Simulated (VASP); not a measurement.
Runs of VASP 6.6.1 on Y3Pt. Symmetry: Fm-3m, No. 225, cubic system. Conventional cell: a = 7.511 Å, b = 7.511 Å, c = 7.511 Å, α = 90.00°, β = 90.00°, γ = 90.00°. Y (site symmetry -43m) has 4 Y at 3.25 Å and 4 Pt at 3.25 Å as nearest neighbours. Around Y (site symmetry m-3m) lie 8 Y at 3.25 Å. Around Pt (site symmetry m-3m) lie 8 Y at 3.25 Å. The cell was built by a generator and needn't be a form met in nature.

```csv
task,level,cell,cutoff (eV),smearing,gap on the mesh (eV),pressure (GPa)
electric field gradients,PBEsol+D3,as given,520,methfessel-paxton 0.1 eV,none,(a)
single point,PBE,as given,520,fermi-dirac 0.05 eV,none,-3.3
relaxation of the atoms,RPBE,atoms relaxed,520,methfessel-paxton 0.2 eV,none,-1.3
relaxation of cell and atoms,PBE,relaxed,600,methfessel-paxton 0.2 eV,none,0.0
```

Alike in all rows: potentials or basis VASP PAW PBE potentials, release 64 (Y_sv, Pt); no spin polarisation; k mesh 6 × 6 × 6.

Q: Fill in the values left out.

A: (a) -7.5.

Caveats: the PAW data sets were made with another functional, which shifts forces and pressure a little (some runs); pairwise dispersion overbinds metals, which lowers pressure and volume (some runs).

A k mesh can miss the band edges, and the runs leave out spin-orbit coupling on Pt, Y.

A gap of «none» marks a metal or a gap under the smearing width.

Not every run made on this cell is shown here.

Run times: 4 timed runs behind this (inputs of 4 atoms) took 34 s to 1.7 min of wall time each, on one MPI rank of Intel Xeon 6975P-C (Granite Rapids). For example: PBE single point, 34 s; RPBE relaxation, 72 s; PBE cell relaxation, 1.7 min. Launch command: `mpirun -np 1 vasp_std > vasp.out`. Each time covers all that its run computed. The hosts were shared, so the times are rough.
